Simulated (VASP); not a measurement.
# LiB2Ru3 (P6/mmm) in VASP: single point with r2SCAN

Aim: the single point of LiB2Ru3 with r2SCAN.

All numbers are computed with VASP 6.6.1; they aren't measurements. Logs are shortened: lines on timing, memory, paths and dates and some standing lists are left out, and cuts for length are marked.

**1. The structure**

It takes space group P6/mmm (No. 191, hexagonal). The conventional cell has a = 5.098 Å, b = 5.098 Å, c = 2.807 Å, α = 90.00°, β = 90.00°, γ = 120.00°. Li (site symmetry 6/mmm) is surrounded by 2 Li at 2.81 Å and 12 Ru at 2.91 Å and 6 B at 2.94 Å. Around B (site symmetry -6m2) lie 6 Ru at 2.03 Å. Around Ru (site symmetry mmm) lie 4 B at 2.03 Å.

The cell was built by a generator and needn't be a form met in nature.

**2. Single point, r2SCAN**

Input file POSCAR:

```
LiB2Ru3
1.0
    5.0979356618      0.0000000000      0.0000000000
   -2.5489678309      4.4149417900      0.0000000000
    0.0000000000      0.0000000000      2.8065090400
Li B Ru
1 2 3
Direct
    0.0000000000      0.0000000000      0.0000000000
    0.3333333333      0.6666666667      0.0000000000
    0.6666666667      0.3333333333      0.0000000000
    0.5000000000      0.0000000000      0.5000000000
    0.5000000000      0.5000000000      0.5000000000
    0.0000000000      0.5000000000      0.5000000000
```

Input file INCAR.step1:

```
SYSTEM = LiB2Ru3
PREC = Accurate
ENCUT = 520
ISMEAR = -1
SIGMA = 0.1
LREAL = .FALSE.
LASPH = .TRUE.
NELM = 100
NBANDS = 34
GGA = PE
ALGO = Normal
EDIFF = 1E-4
LWAVE = .TRUE.
LCHARG = .FALSE.
```

Input file INCAR.step2:

```
SYSTEM = LiB2Ru3
PREC = Accurate
ENCUT = 520
EDIFF = 1E-6
ISMEAR = -1
SIGMA = 0.1
LREAL = .FALSE.
LASPH = .TRUE.
NELM = 100
ALGO = Normal
ISIF = 2
LWAVE = .FALSE.
LCHARG = .FALSE.
METAGGA = R2SCAN
LMIXTAU = .TRUE.
NBANDS = 34
ISTART = 1
```

Input file KPOINTS:

```
Automatic mesh
0
G
  7 7 11
  0 0 0
```

Potentials or basis: VASP PAW PBE potentials, release 64 (Li_sv, B, Ru_pv).

Command:

```sh
> cat potpaw_PBE.64/Li_sv/POTCAR potpaw_PBE.64/B/POTCAR potpaw_PBE.64/Ru_pv/POTCAR > POTCAR
> cp INCAR.step1 INCAR
> mpirun -np 1 vasp_std > vasp.out
> cp INCAR.step2 INCAR
> mpirun -np 1 vasp_std > vasp.out
```

OUTCAR:

```text
SYSTEM = LiB2Ru3
   PREC = Accurate
   ENCUT = 520
   EDIFF = 1E-6
   ISMEAR = -1
   LREAL = .FALSE.
   LASPH = .TRUE.
   NELM = 100
   ISIF = 2
   METAGGA = R2SCAN
   ISTART = 1

 ion  position               nearest neighbor table
   1  0.000  0.000  0.000-   4 2.91   4 2.91   4 2.91   4 2.91   5 2.91   6 2.91   6 2.91   6 2.91
                             6 2.91   5 2.91   5 2.91   5 2.91
   2  0.333  0.667  0.000-   6 2.03   6 2.03   4 2.03   4 2.03   5 2.03   5 2.03
   3  0.667  0.333  0.000-   6 2.03   6 2.03   4 2.03   4 2.03   5 2.03   5 2.03
   4  0.500  0.000  0.500-   2 2.03   3 2.03   2 2.03   3 2.03   5 2.55   6 2.55   5 2.55   6 2.55
                             1 2.91   1 2.91   1 2.91   1 2.91
   5  0.500  0.500  0.500-   2 2.03   3 2.03   2 2.03   3 2.03   6 2.55   6 2.55   4 2.55   4 2.55
                             1 2.91   1 2.91   1 2.91   1 2.91
   6  0.000  0.500  0.500-   2 2.03   3 2.03   2 2.03   3 2.03   5 2.55   5 2.55   4 2.55   4 2.55
                             1 2.91   1 2.91   1 2.91   1 2.91

  LATTYP: Found a hexagonal cell.
 ALAT       =     5.0979356618
 C/A-ratio  =     0.5505187249

  Lattice vectors:

 A1 = (   5.0979356618,   0.0000000000,   0.0000000000)
 A2 = (  -2.5489678309,   4.4149417900,   0.0000000000)
 A3 = (   0.0000000000,   0.0000000000,   2.8065090400)

Analysis of symmetry for initial positions (statically):
=====================================================================
 Subroutine PRICEL returns:
 Original cell was already a primitive cell.

 Routine SETGRP: Setting up the symmetry group for a
 hexagonal supercell.

 Subroutine GETGRP returns: Found 24 space group operations
 (whereof 24 operations were pure point group operations)
 out of a pool of 24 trial point group operations.

The static configuration has the point symmetry D_6h.

Analysis of symmetry for dynamics (positions and initial velocities):
=====================================================================
 Subroutine PRICEL returns:
 Original cell was already a primitive cell.

 Routine SETGRP: Setting up the symmetry group for a
 hexagonal supercell.

 Subroutine GETGRP returns: Found 24 space group operations
 (whereof 24 operations were pure point group operations)
 out of a pool of 24 trial point group operations.

The dynamic configuration has the point symmetry D_6h.

 Subroutine INISYM returns: Found 24 space group operations
 (whereof 24 operations are pure point group operations),
 and found     1 'primitive' translations

----------------------------------------------------------------------------------------

                                     Primitive cell

  volume of cell :      63.1663

  direct lattice vectors                    reciprocal lattice vectors
     5.097935662  0.000000000  0.000000000     0.196157831  0.113251776  0.000000000
    -2.548967831  4.414941790  0.000000000     0.000000000  0.226503553  0.000000000
     0.000000000  0.000000000  2.806509040     0.000000000  0.000000000  0.356314548

  length of vectors
     5.097935662  5.097935662  2.806509040     0.226503553  0.226503553  0.356314548

  position of ions in fractional coordinates (direct lattice)
     0.000000000  0.000000000  0.000000000
     0.333333333  0.666666667  0.000000000
     0.666666667  0.333333333  0.000000000
     0.500000000  0.000000000  0.500000000
     0.500000000  0.500000000  0.500000000
     0.000000000  0.500000000  0.500000000

  ion indices of the primitive-cell ions
   primitive index   ion index
                 1           1
                 2           2
                 3           3
                 4           4
                 5           5
                 6           6

----------------------------------------------------------------------------------------

 KPOINTS: Automatic mesh

Automatic generation of k-mesh.
 Grid dimensions read from file:
 generate k-points for:    7    7   11

 Generating k-lattice:

  Cartesian coordinates                     Fractional coordinates (reciprocal lattice)
     0.028022547  0.016178825  0.000000000     0.142857143  0.000000000  0.000000000
     0.000000000  0.032357650  0.000000000     0.000000000  0.142857143  0.000000000
     0.000000000  0.000000000  0.032392232     0.000000000  0.000000000  0.090909091

  Length of vectors
     0.032357650  0.032357650  0.032392232

  Shift w.r.t. Gamma in fractional coordinates (k-lattice)
     0.000000000  0.000000000  0.000000000

 Subroutine IBZKPT returns following result:
 ===========================================

 Found     48 irreducible k-points:

 Following reciprocal coordinates:
            Coordinates               Weight
  0.000000  0.000000  0.000000      1.000000
  0.142857  0.000000  0.000000      6.000000
  0.285714  0.000000  0.000000      6.000000
  0.428571  0.000000  0.000000      6.000000
  0.142857  0.142857  0.000000      6.000000
  0.285714  0.142857  0.000000     12.000000
[... 16 lines left out ...]
  0.428571  0.142857  0.181818     12.000000
  0.285714  0.285714  0.181818     12.000000
 [... further k-points ...]
   k-points           NKPTS =     48   k-points in BZ     NKDIM =     48   number of bands    NBANDS=     34
   number of dos      NEDOS =    301   number of ions     NIONS =      6
   total plane-waves  NPLWV =  38400
   dimension x,y,z NGX =    40 NGY =   40 NGZ =   24
   dimension x,y,z NGXF=    80 NGYF=   80 NGZF=   48
   ions per type =               1   2   3
   NGX,Y,Z   is equivalent  to a cutoff of  13.04, 13.04, 14.22 a.u.
   NGXF,Y,Z  is equivalent  to a cutoff of  26.09, 26.09, 28.43 a.u.
 SYSTEM =  LiB2Ru3
   PREC   = accura    normal or accurate (medium, high low for compatibility)
   ISTART =      1    job   : 0-new  1-cont  2-samecut
   ICHARG =      0    charge: 1-file 2-atom 10-const
   ISPIN  =      1    spin polarized calculation?
   LNONCOLLINEAR =      F non collinear calculations
   LSORBIT =      F    spin-orbit coupling
   LASPH  =      T    aspherical Exc in radial PAW
   ENCUT  =  520.0 eV  38.22 Ry    6.18 a.u.   9.48  9.48  5.22*2*pi/ulx,y,z
   NELM   =    100;   NELMIN=  2; NELMDL=  0     # of ELM steps
   EDIFF  = 0.1E-05   stopping-criterion for ELM
   LREAL  =      F    real-space projection
   EDIFFG = 0.1E-04   stopping-criterion for IOM
   NSW    =      0    number of steps for IOM
   IBRION =     -1    ionic relax: 0-MD 1-quasi-New 2-CG
   NFREE  =      0    steps in history (QN), initial steepest desc. (CG)
   ISIF   =      2    stress and relaxation
   ISYM   =      2    0-nonsym 1-usesym 2-fastsym
   POTIM  = 0.5000    time-step for ionic-motion
   TEBEG  =    0.0;   TEEND  =   0.0 temperature during run
   PSTRESS=    0.0 pullay stress
   NELECT =      51.0000    total number of electrons
   NUPDOWN=      -1.0000    fix difference up-down
   EMIN   =  10.00;   EMAX   =-10.00  energy-range for DOS
   EFERMI =   0.00;   METHOD = LEGACY
   ISMEAR =    -1;   SIGMA  =   0.10  broadening in eV -4-tet -1-fermi 0-gaus
   EFERMI_NEDOS =   21; number of points for ismear=-14 and -15
   IALGO  =     38    algorithm
   IMIX   =      4    mixing-type and parameters
     AMIX     =   0.40;   BMIX     =  1.00
     AMIX_MAG =   1.60;   BMIX_MAG =  1.00
  volume/ion in A,a.u.               =      10.53        71.04
  Fermi-wavevector in a.u.,A,eV,Ry     =   1.524414  2.880725 31.617741  2.323838
  Thomas-Fermi vector in A             =   2.632724
   LORBIT       =      0    0 simple, 1 ext, 2 COOP (PROOUT), +10 PAW based schemes
   METAGGA = R2SCAN    functional components
   LHFCALC =     F    Hartree Fock is set to
   AEXX    =    0.0000 exact exchange contribution
   IVDW    =     0    specifies the selected vdW correction
   LEPSILON=     F    determine dielectric tensor
   LRPA    =     F    only Hartree local field effects (RPA)
 non-spin polarized calculation
  energy-cutoff  :      520.00
  volume of cell :       63.17
 maximum number of plane-waves:      1715
 NGX is ok and might be reduce to    40
   NGX = 19   NGY = 19   NGZ = 11

 number of electron      50.9999990 magnetization

 Free energy of the ion-electron system (eV)
  ---------------------------------------------------
  ext. energy  EPLUGINS =         0.00000000
  ---------------------------------------------------
  free energy    TOTEN  =       -91.62825129 eV

  energy without entropy =      -91.45015800  energy(sigma->0) =      -91.53920464

 E-fermi :   9.8855     XC(G=0): -13.8148

 val. band max:        9.8787063531   @ k =   0.4286   0.1429   0.4545
 cond. band min:       9.8960282333   @ k =   0.2857   0.0000   0.3636
 fundamental gap:      0.0173218802
 Fermi energy:         9.8854794522

 k-point     1 :       0.0000    0.0000    0.0000
  band No.  band energies     occupation
      1     -36.9472      2.00000
      2     -35.4250      2.00000
      3     -34.4454      2.00000
      4     -34.4454      2.00000
      5     -34.1044      2.00000
      6     -33.9147      2.00000
[... 26 lines left out ...]
     33      16.2157      0.00000
     34      16.2158      0.00000

 k-point     2 :       0.1429    0.0000    0.0000
  band No.  band energies     occupation
      1     -36.9474      2.00000
      2     -35.3738      2.00000
      3     -34.4597      2.00000
      4     -34.4165      2.00000
      5     -34.0963      2.00000
      6     -33.9232      2.00000
[... 26 lines left out ...]
     33      16.4067      0.00000
     34      16.8133      0.00000

 k-point     3 :       0.2857    0.0000    0.0000
  band No.  band energies     occupation
      1     -36.9480      2.00000
      2     -35.2377      2.00000
      3     -34.5101      2.00000
      4     -34.3411      2.00000
      5     -34.0741      2.00000
      6     -33.9459      2.00000
[... 26 lines left out ...]
     33      16.2747      0.00000
     34      17.7828      0.00000
[... 704 lines left out ...]
 k-point    23 :       0.4286    0.1429    0.1818
  band No.  band energies     occupation
      1     -36.9437      2.00000
      2     -34.9972      2.00000
      3     -34.6489      2.00000
      4     -34.2046      2.00000
      5     -34.1737      2.00000
      6     -34.1203      2.00000
[... 26 lines left out ...]
     33      17.2377      0.00000
     34      18.5997      0.00000

 k-point    24 :       0.2857    0.2857    0.1818
  band No.  band energies     occupation
      1     -36.9437      2.00000
      2     -34.9375      2.00000
      3     -34.7194      2.00000
      4     -34.1792      2.00000
      5     -34.1656      2.00000
      6     -34.1284      2.00000
[... 26 lines left out ...]
     33      17.3235      0.00000
     34      18.1410      0.00000

 [... further k-points ...]

------------------------ aborting loop because EDIFF is reached ----------------------------------------

  FORCE on cell =-STRESS in cart. coord.  units (eV):
  Direction    XX          YY          ZZ          XY          YZ          ZX
  --------------------------------------------------------------------------------------
  -------------------------------------------------------------------------------------
  Total       21.6850059     21.6850059     17.5914636      0.0000000      0.0000000      0.0000000
  in kB      550.0274327    550.0274327    446.1971366      0.0000000      0.0000000      0.0000000
  external PRESSURE =     515.4173340 kB  Pullay stress =       0.0000000 kB

 VOLUME and BASIS-vectors are now :
 -----------------------------------------------------------------------------
  energy-cutoff  :      520.00
  volume of cell :       63.17
      direct lattice vectors                 reciprocal lattice vectors
     5.097935662  0.000000000  0.000000000     0.196157831  0.113251776  0.000000000
    -2.548967831  4.414941790  0.000000000     0.000000000  0.226503553  0.000000000
     0.000000000  0.000000000  2.806509040     0.000000000  0.000000000  0.356314548

 POSITION                                       TOTAL-FORCE (eV/Angst)
 -----------------------------------------------------------------------------------
      0.00000      0.00000      0.00000         0.000000      0.000000      0.000000
     -0.00000      2.94329      0.00000        -0.000000      0.000000      0.000000
      2.54897      1.47165      0.00000         0.000000      0.000000      0.000000
      2.54897      0.00000      1.40325         0.000000      0.000000      0.000000
      1.27448      2.20747      1.40325         0.000000      0.000000      0.000000
     -1.27448      2.20747      1.40325         0.000000      0.000000      0.000000
 -----------------------------------------------------------------------------------
    total drift:                               -0.000000      0.000000     -0.000000

  FREE ENERGIE OF THE ION-ELECTRON SYSTEM (eV)
  ---------------------------------------------------
  free  energy   TOTEN  =       -91.6282512880 eV

  energy  without entropy=      -91.4501580012  energy(sigma->0) =      -91.53920464
```

Run time: 4 min. Hardware: 1 thread of Intel Xeon Platinum 8488C (Sapphire Rapids), shared host; peak memory 0.25 GiB.

Results:

```yaml
Free_energy: -91.6283 eV
Band_gap_on_the_k_mesh: none (metal or under the smearing width)
```

Caveat: the cutoff is under 1.25 times the usual one of these potentials, so pressure, stress and relaxed cells hold a basis-set (Pulay) error; the pressure on the cell as given is tens of GPa; the PAW data sets were made with another functional, which shifts forces and pressure a little.
